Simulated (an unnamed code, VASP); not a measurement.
## Cross-check of GaN between VASP and the unnamed code

Wanted: the spread between two codes on one cell, functional and k mesh. The cell is generated by rule, not measured, and may not be a known phase. The structure shown is the end of the unnamed-code relaxation below.

Program: the unnamed code. Level of theory: plane waves, with VASP 6.6.1 beside it; PBEsol. Results are calculated unless marked as measured.

**1. Set-up**

It takes space group I-4m2 (No. 119, tetragonal). The conventional cell has a = 3.111 Å, b = 3.111 Å, c = 4.602 Å, α = 90.00°, β = 90.00°, γ = 90.00°. Nearest to Ga lie 4 N at 1.93 Å. N has 4 Ga at 1.93 Å nearest. Farther neighbours and most contacts between anions are not listed.

Coordinates:

```cif
data_structure
_symmetry_space_group_name_H-M 'P 1'
_symmetry_Int_Tables_number 1
_cell_length_a 3.1110
_cell_length_b 3.1110
_cell_length_c 4.6020
_cell_angle_alpha 90.000
_cell_angle_beta 90.000
_cell_angle_gamma 90.000
_cell_volume 44.54
loop_
_atom_site_label
_atom_site_type_symbol
_atom_site_fract_x
_atom_site_fract_y
_atom_site_fract_z
_atom_site_occupancy
Ga1 Ga 0.00000 0.00000 0.00000 1
Ga2 Ga 0.50000 0.50000 0.50000 1
N3 N 0.50000 0.00000 0.25000 1
N4 N 0.00000 0.50000 0.75000 1
```

**2. The unnamed code: relaxation, PBEsol**

The unnamed code runs on its default PAW (the set named soft_2) files.

This run makes the geometry at which the two programs are then compared.

The input, input.yaml:

```yaml
crystal:
  lattice:
    - [3.111, 0.0, 0.0]
    - [0.0, 3.111, 0.0]
    - [0.0, 0.0, 4.6552671252]
  atoms:
    - { symbol: Ga, position: [0.0, 0.0, 0.0] }
    - { symbol: "N", position: [0.5, 0.0, 0.25] }
    - { symbol: Ga, position: [0.5, 0.5, 0.5] }
    - { symbol: "N", position: [0.0, 0.5, 0.75] }
kpoints:
  mp_grid: { grid: [8, 8, 6] }
scf:
  occupations: { method: fixed }
  max_iter: 120
hamiltonian:
  xc: pbesol
output: {}
relax:
  f_tol: 0.01
  max_steps: 40
  cell: { fix: [a, b, angles] }
```

Run with:

```bash
> dft run input.yaml --threads 8 --pin off --max-ram 16384MiB --backend cpu --events-out ev --progress --plain --runs-dir out
```

Numbers of over 12 decimals in the logs are rounded to 6 here.

Log:

```text
Engine: dft, aarch64-unknown-linux-gnu
Pseudopotentials: kind: paw
Pseudopotential: Ga, paw, valence charge 13, recommended cutoff 420 eV (normal), Ga.paw
Pseudopotential: N, paw, valence charge 5, recommended cutoff 420 eV (normal), N.paw
Functional definition: PBEsol
  exchange = pbesol_x
  correlation = pbesol_c
Crystal: 4 atoms, lattice volume = 45.055 Å³
Basis set: ecut = 420 eV, 895 PW (Γ), exchange–correlation on 48×48×64 points (8 copies of the dense FFT grid, shifted against one another)
Bands: 22, of which v1, the nominal top of the filled ones, is band 18 counted from 1 (17 counted from 0)
Symmetry: 16 space group operations
Space group: I-4m2 (ITA 119), of the structure as read, at distance tolerance 3.6e-5 Å
k-points: 60 of 384 (time reversal used)
Non-local potential: Ga, projectors of the file, l = 0: 2, l = 1: 2, l = 2: 3, l = 3: 1
Non-local potential: N, projectors of the file, l = 0: 2, l = 1: 2, l = 2: 1
PAW form: soft (Blöchl's): semilocal exchange-correlation on the pseudo side does not see the compensation charge
PAW frozen core: Ga, regenerated for the run's functional, and the local potential with it (the file was generated under x = pbe(κ = 0.804, μ = 0.219515), c = pbe(β = 0.066725))
PAW frozen core: N, regenerated for the run's functional, and the local potential with it (the file was generated under x = pbe(κ = 0.804, μ = 0.219515), c = pbe(β = 0.066725))
PAW one-centre angular grid: Ga, 590 points (default); XC on 64 Gauss nodes
PAW one-centre angular grid: N, 110 points (default); XC on 64 Gauss nodes
Initial density: superposition of atomic densities (neutral atoms: chi_scale 0, normalization atom), corrected by the library's trained network
Initial wavefunctions: pseudopotential atomic-orbital guess
Functional: x = pbesol(κ = 0.804, μ = 0.123457), c = pbesol(β = 0.046)
SCF iter   1: F=—  HF=-8245.645648 eV  |F-HF|=—  |Δ(HF+E_count)|=         —  Δρ=1.22e-2  dr2=6.52e-2  ethr=1.77e-3  ⟨swp⟩=4.4  Hψ=4641  notcnv=0  defer=75
preconditioner: auto → none  [insulator: Δε(μ)=1.562 eV  Ē_g=16.497 eV  n_scr=14 (ndim 8)  ℏωp=33.2 eV  f_vac=0.000  ε∞_Penn≈5.0]
SCF iter   2: F=—  HF=-8245.630424 eV  |F-HF|=—  |Δ(HF+E_count)|=   1.52e-2  Δρ=5.31e-3  dr2=1.13e-2  ethr=1.81e-4  ⟨swp⟩=2.2  Hψ=2411  notcnv=0  defer=120
SCF iter   3: F=—  HF=-8245.627098 eV  |F-HF|=—  |Δ(HF+E_count)|=   3.33e-3  Δρ=5.67e-4  dr2=8.44e-5  ethr=3.15e-5  ⟨swp⟩=2.0  Hψ=1837  notcnv=0  defer=120
SCF iter   4: F=—  HF=-8245.627119 eV  |F-HF|=—  |Δ(HF+E_count)|=   2.08e-5  Δρ=2.98e-4  dr2=1.66e-5  ethr=2.34e-7  ⟨swp⟩=2.4  Hψ=2357  notcnv=0  defer=24
SCF iter   5: F=—  HF=-8245.627124 eV  |F-HF|=—  |Δ(HF+E_count)|=   5.33e-6  Δρ=3.31e-5  dr2=1.53e-7  ethr=4.62e-8  ⟨swp⟩=2.0  Hψ=2401  notcnv=0  defer=36
SCF iter   6: F=-8245.627124 eV  HF=-8245.627124 eV  |F-HF|=1.18e-10  |Δ(HF+E_count)|=   2.65e-7  Δρ=4.39e-6  dr2=4.48e-9  ethr=2.78e-10  ⟨swp⟩=4.0  Hψ=4472  notcnv=0
SCF 1 converged in 6 iterations: F = -8245.627124 eV  dr2 = 4.48e-9
  greatest PAW one-centre occupation: 0.995 electrons in one spin orbital (limit 2), on the Ga atom at site 2 (counted from 0), in its partial waves of l = 2
relax step   1: F+E_penalty+E_count = -8245.62712424 eV  Δ(F+E_penalty+E_count) = +0.000e0 eV  max|allowed force component| = 4.510e-17 eV/Å  Δτ_max = 0.0000 Å  P = +1.679 GPa  Ω = 45.055 Å³  fix = [a, b, alpha, beta, gamma]  reactions: a +4.326, b +4.326 GPa  (6 SCF iters, dr2 threshold 1.00e-7 eV, accepted)
[...]
relax step   3: F+E_penalty+E_count = -8245.63447433 eV  Δ(F+E_penalty+E_count) = -1.228e-3 eV  max|allowed force component| = 1.475e-16 eV/Å  Δτ_max = 0.0000 Å  P = +4.075 GPa  Ω = 44.550 Å³  energy of the carried Pulay correction = +1.647e-3 eV  fix = [a, b, alpha, beta, gamma]  reactions: a +6.107, b +6.107 GPa  (5 SCF iters, dr2 threshold 4.00e-7 eV, accepted)
[...]
relax step   4: F+E_penalty+E_count = -8245.63287641 eV  Δ(F+E_penalty+E_count) = +1.598e-3 eV  max|allowed force component| = 1.284e-16 eV/Å  Δτ_max = 0.0000 Å  P = +4.026 GPa  Ω = 44.550 Å³  fix = [a, b, alpha, beta, gamma]  reactions: a +6.074, b +6.074 GPa  stress off target by 7.15e-2 GPa on what of the cell is left free  SCF on the basis re-selected at this cell (its energy is not comparable with the rows above)  (5 SCF iters)
[...]
relax step   5: F+E_penalty+E_count = -8245.63291148 eV  Δ(F+E_penalty+E_count) = -3.507e-5 eV  max|allowed force component| = 1.735e-16 eV/Å  Δτ_max = 0.0000 Å  P = +4.074 GPa  Ω = 44.540 Å³  energy of the carried Pulay correction = +3.286e-5 eV  fix = [a, b, alpha, beta, gamma]  reactions: a +6.110, b +6.110 GPa  (4 SCF iters, dr2 threshold 1.28e-8 eV, accepted)
[...]
relax step   6: F+E_penalty+E_count = -8245.63283117 eV  Δ(F+E_penalty+E_count) = +8.031e-5 eV  max|allowed force component| = 1.856e-16 eV/Å  Δτ_max = 0.0000 Å  P = +4.073 GPa  Ω = 44.540 Å³  fix = [a, b, alpha, beta, gamma]  reactions: a +6.110, b +6.110 GPa  stress off target by 3.98e-4 GPa on what of the cell is left free  SCF on the basis re-selected at this cell (its energy is not comparable with the rows above)  (4 SCF iters)
basis re-selected at this cell: Δ(F+E_penalty+E_count) = +8.031e-5 eV, ΔP = -0.000 GPa vs the last step (what re-selecting the basis moved, of the pressure what is left beyond the Pulay correction that the steps carried, after the strain that the cell walked since its last selection, with what the two solves' SCF thresholds leave and, on support functions, any second-order correction that the steps lacked; it is no m [...]
SCF converged after 4 iterations
Free energy (F): -8245.632831 eV
Harris-Foulkes:  -8245.632831 eV  (|F-HF|=1.82e-11)
Internal energy: -8245.632831 eV  (E = F + TS)
E sigma→0 (E₀):  -8245.632831 eV
Fermi energy:    10.010458 eV
--- Per-component energies (eV) ---
  E_band       = -3.037276
  E_kinetic    = 495.120383
  E_local      = -3855.403112  (includes V_loc(G=0)·N_el)
  E_nonlocal   = 951.005165
  E_hartree    = 1774.214991
  E_xc         = -256.087760
  E_vxc        = -268.635941  (∫ρ·V_xc dr)
  E_paw        = -4151.643506  (= ΣΔE_a)
  E_vpaw       = -873.553753  (= ΣTr[D̂ρ^β])
  E_aug_tail   = 0.000079  (compensation charges beyond the density's cutoff)
  E_ewald      = -3204.621226
  E_core_change = 1.782153  (= ΣΔE_core)
  E_smearing   = -0.000000  (= −TS)
  E_closure    = 0.000000  (closes the sum)
  Σ components = -8245.632831   (vs F -8245.632831, Δ=0.00e0)
--- Forces (eV/Å), atoms counted from 1 ---
  atom   1  Ga    -0.00000000    -0.00000000    -0.00000000
  atom   2  N      0.00000000    -0.00000000    -0.00000000
  atom   3  Ga    -0.00000000    -0.00000000    -0.00000000
  atom   4  N      0.00000000     0.00000000     0.00000000
  max |Σ_I F_I| component: 1.04e-16 eV/Å
--- Stress (GPa, compression-positive) ---
        6.110150       0.000000       0.000000
        0.000000       6.110150      -0.000000
        0.000000      -0.000000      -0.000398
  P = ⅓ Tr σ = 4.0733 GPa (40.733 kbar)
--- Relaxed structure (4 steps of the walk, 4 accepted, 2 SCFs on fresh bases) ---
  F+E_penalty+E_count = -8245.63283117 eV   max|allowed force component| = 1.856e-16 eV/Å   (the final SCF, on the basis selected at the relaxed cell)
  cell:  # Å, volume = 44.5398 Å³
    - [3.111, 0.0, 0]
    - [0.0, 3.111, 0]
    - [0, 0, 4.602020]
  atoms:
    - { symbol: Ga, position: [0, 0, 0] }
    - { symbol: N, position: [0.5, 0, 0.250000] }
    - { symbol: Ga, position: [0.5, 0.5, 0.500000] }
    - { symbol: N, position: [0, 0.5, 0.750000] }
```

The job ended after 6.7 s (8 threads of Arm Neoverse N1, shared host; peak memory 0.45 GiB).

**3. VASP: single point, PBEsol**

The same cell, functional and mesh now go to VASP, with its own data sets.

Lines of VASP's logs that name or quote its potential files are left out.

The input, INCAR:

```
SYSTEM = GaN
PREC = Accurate
ENCUT = 600
EDIFF = 1E-06
NELM = 120
ISMEAR = 0
SIGMA = 0.01
LREAL = .FALSE.
ALGO = Normal
GGA = PS
NBANDS = 24
LORBIT = 11
LWAVE = .FALSE.
LCHARG = .FALSE.
ISIF = 2
LASPH = .TRUE.
GGA_COMPAT = .FALSE.
EFERMI = MIDGAP
```

The input, POSCAR:

```
GaN
1.0
    3.1110000000      0.0000000000      0.0000000000
    0.0000000000      3.1110000000      0.0000000000
    0.0000000000      0.0000000000      4.6020195431
Ga N
2 2
Direct
    0.0000000000      0.0000000000      0.0000000000
    0.5000000000      0.5000000000      0.5000000000
    0.5000000000      0.0000000000      0.2500000000
    0.0000000000      0.5000000000      0.7500000000
```

The input, KPOINTS:

```
Automatic mesh
0
Gamma
8 8 6
0 0 0
```

Potentials, in the order of the species: Ga_d and N (PBE family, release 64).

Run with:

```bash
> mpirun -np 1 vasp_std
```

Log:

```text
[banner, memory and clock lines left out]
running    1 mpi-ranks, on    1 nodes
 distrk:  each k-point on    1 cores,    1 groups
 distr:  one band on    1 cores,    1 groups

 POSCAR found type information on POSCAR GaN
 POSCAR found :  2 types and       4 ions
|                                                                             |
|               ----> ADVICE to this user running VASP <----                  |
|                                                                             |
|     You enforced a specific xc type in the INCAR file but a different       |
|     [... a line on the potential file left out ...]
|     I HOPE YOU KNOW WHAT YOU ARE DOING!                                     |
|                                                                             |

 LDA part: xc-table for (Slater+PW92), standard interpolation
 POSCAR, INCAR and KPOINTS ok, starting setup
 FFT: planning ... GRIDC
 FFT: planning ... GRID_SOFT
 FFT: planning ... GRID
 WAVECAR not read
 entering main loop
       N       E                     dE             d eps       ncg     rms          rms(c)
DAV:   1     0.273691180932E+03    0.27369E+03   -0.20147E+04  3248   0.303E+03
DAV:   2     0.299828102059E+01   -0.27069E+03   -0.25855E+03  3184   0.531E+02
DAV:   3    -0.288285048608E+02   -0.31827E+02   -0.31545E+02  3392   0.148E+02
DAV:   4    -0.299023221663E+02   -0.10738E+01   -0.10716E+01  3832   0.298E+01
DAV:   5    -0.299209443861E+02   -0.18622E-01   -0.18616E-01  3408   0.344E+00    0.103E+01
DAV:   6    -0.261793566900E+02    0.37416E+01   -0.10652E+01  4976   0.541E+01    0.300E+00
DAV:   7    -0.262569751821E+02   -0.77618E-01   -0.15312E+00  2992   0.997E+00    0.264E+00
DAV:   8    -0.262357530964E+02    0.21222E-01   -0.24117E-01  4872   0.703E+00    0.102E+00
DAV:   9    -0.262113257307E+02    0.24427E-01   -0.96078E-02  4792   0.532E+00    0.286E-01
DAV:  10    -0.262121197982E+02   -0.79407E-03   -0.54224E-03  3296   0.721E-01    0.115E-01
DAV:  11    -0.262120026513E+02    0.11715E-03   -0.76103E-04  4408   0.528E-01    0.145E-02
DAV:  12    -0.262120112446E+02   -0.85933E-05   -0.10608E-04  3168   0.763E-02    0.122E-02
DAV:  13    -0.262120103900E+02    0.85461E-06   -0.73020E-06  3696   0.565E-02
   1 F= -.26212010E+02 E0= -.26212010E+02  d E =0.000000E+00
```

OUTCAR, selected parts (step 3):

```text
ion  position               nearest neighbor table
   1  0.000  0.000  0.000-   3 1.93   4 1.93   4 1.93   3 1.93
   2  0.500  0.500  0.500-   3 1.93   4 1.93   3 1.93   4 1.93
   3  0.500  0.000  0.250-   1 1.93   2 1.93   2 1.93   1 1.93
   4  0.000  0.500  0.750-   1 1.93   2 1.93   1 1.93   2 1.93

  LATTYP: Found a simple tetragonal cell.
 ALAT       =     3.1110000000
 C/A-ratio  =     1.4792733986

 Subroutine GETGRP returns: Found  8 space group operations
 (whereof  8 operations were pure point group operations)

The static configuration has the point symmetry D_2d.

 Found     60 irreducible k-points:

   k-points           NKPTS =     60   k-points in BZ     NKDIM =     60   number of bands    NBANDS=     24

   dimension x,y,z NGX =    28 NGY =   28 NGZ =   40
   dimension x,y,z NGXF=    56 NGYF=   56 NGZF=   80

   ENCUT  =  600.0 eV  44.10 Ry    6.64 a.u.   6.21  6.21  9.19*2*pi/ulx,y,z

   NELECT =      36.0000    total number of electrons

 k-points in reciprocal lattice and weights: Automatic mesh
   0.00000000  0.00000000  0.00000000       0.003
   0.12500000  0.00000000  0.00000000       0.010
   0.25000000  0.00000000  0.00000000       0.010
   0.37500000  0.00000000  0.00000000       0.010
   0.50000000  0.00000000  0.00000000       0.005
   0.12500000  0.12500000  0.00000000       0.010
   0.25000000  0.12500000  0.00000000       0.021
   0.37500000  0.12500000  0.00000000       0.021
   0.50000000  0.12500000  0.00000000       0.010
[...]
0.50000000  0.37500000  0.50000000       0.010
   0.50000000  0.50000000  0.50000000       0.003

 average (electrostatic) potential at core
       1 -63.0414       2 -63.0414       3 -61.8870       4 -61.8870

 E-fermi :   6.4170

 k-point     1 :       0.0000    0.0000    0.0000
  band No.  band energies     occupation
    ...
     14       2.8632      2.00000
     15       2.8632      2.00000
     16       5.2966      2.00000
     17       5.5296      2.00000
     18       5.5296      2.00000
     19       7.3043      0.00000
     20       8.9046      0.00000
     21      12.6585      0.00000
     22      15.8005      0.00000
     23      15.8005      0.00000
    ...

 k-point     2 :       0.1250    0.0000    0.0000
  band No.  band energies     occupation
    ...
     14       2.1183      2.00000
     15       3.0090      2.00000
     16       4.4183      2.00000
     17       5.0355      2.00000
     18       5.4920      2.00000
     19       8.2154      0.00000
     20       9.5437      0.00000
     21      13.0992      0.00000
     22      15.1345      0.00000
     23      15.9784      0.00000
    ...

 k-point     3 :       0.2500    0.0000    0.0000
  band No.  band energies     occupation
    ...
     14       0.9776      2.00000
     15       2.7130      2.00000
     16       3.4130      2.00000
     17       4.2472      2.00000
     18       5.3522      2.00000
     19       9.5105      0.00000
     20      10.6763      0.00000
     21      13.7190      0.00000
     22      14.2489      0.00000
     23      16.1605      0.00000
    ...

  Total        1.5704263      1.5704263     -0.1445709      0.0000000      0.0000000      0.0000000
  in kB       56.4910511     56.4910511     -5.2004747      0.0000000      0.0000000      0.0000000
  external PRESSURE =      35.9272092 kB  Pullay stress =       0.0000000 kB

  energy-cutoff  :      600.00
  volume of cell :       44.54
      direct lattice vectors                 reciprocal lattice vectors
     3.111000000  0.000000000  0.000000000     0.321440051  0.000000000  0.000000000
     0.000000000  3.111000000  0.000000000     0.000000000  0.321440051  0.000000000
     0.000000000  0.000000000  4.602019543     0.000000000  0.000000000  0.217295905

 POSITION                                       TOTAL-FORCE (eV/Angst)
 -----------------------------------------------------------------------------------
      0.00000      0.00000      0.00000        -0.000000     -0.000000      0.000000
      1.55550      1.55550      2.30101         0.000000     -0.000000     -0.000000
      1.55550      0.00000      1.15050         0.000000      0.000000      0.000000
      0.00000      1.55550      3.45151         0.000000      0.000000      0.000000
 -----------------------------------------------------------------------------------
    total drift:                                0.000000      0.000000      0.000000

  FREE ENERGIE OF THE ION-ELECTRON SYSTEM (eV)
  ---------------------------------------------------
  free  energy   TOTEN  =       -26.2120103900 eV

  energy  without entropy=      -26.2120103900  energy(sigma->0) =      -26.21201039

 total charge
# of ion       s       p       d       tot
------------------------------------------
    1        0.797   0.935  10.195  11.927
    2        0.797   0.935  10.195  11.927
    3        1.214   2.516   0.000   3.730
    4        1.214   2.516   0.000   3.730
--------------------------------------------------
tot          4.022   6.902  20.391  31.315

[... 3 further parts left out ...]
```

The run ends at a pressure of 3.59 GPa.

**4. Side by side**

Known differences besides the potentials themselves: fixed occupations in the unnamed code, narrow Gaussian smearing in VASP; the cutoff is 420 eV in the unnamed code and 600 eV in VASP; the unnamed code makes its cores anew for this functional, VASP keeps those of its PBE data sets; the unnamed code's pressure holds a Pulay correction, VASP's none. Total energies have different zeros and are not compared.

Compared:

```
              quantity  unnamed  VASP  difference
        pressure (GPa)    4.07   3.59       +0.48
gap on the k mesh (eV)   1.754  1.775      -0.021
```

A gap on the mesh is an upper bound, since the band edges may lie between its points.

**5. Outcome**

```json
{
 "difference in gap on the k mesh (single point, PBEsol)": "-0.021 eV"
}
```

In words: The difference in gap on the k mesh is -0.021 eV (single point, PBEsol), within the 0.08 eV picked in this series as the mark of a large difference. How closely two codes agree says nothing of how well the functional describes the real material.

[Lines on the potential files, build, host, timing and source positions are cut from VASP's logs without a mark.]

[Logs are printed without paths, hosts, clocks, repeated set-up lines and the standing remarks that a program may print on its own settings, such as how far it seeks lower states.]

[Hosts, paths, dates, database ids (printed as entryN), source tags and the programs' standing remarks are cut or masked in the printed files.]

[VASP runs that did not converge can be left out without a line of their own.]
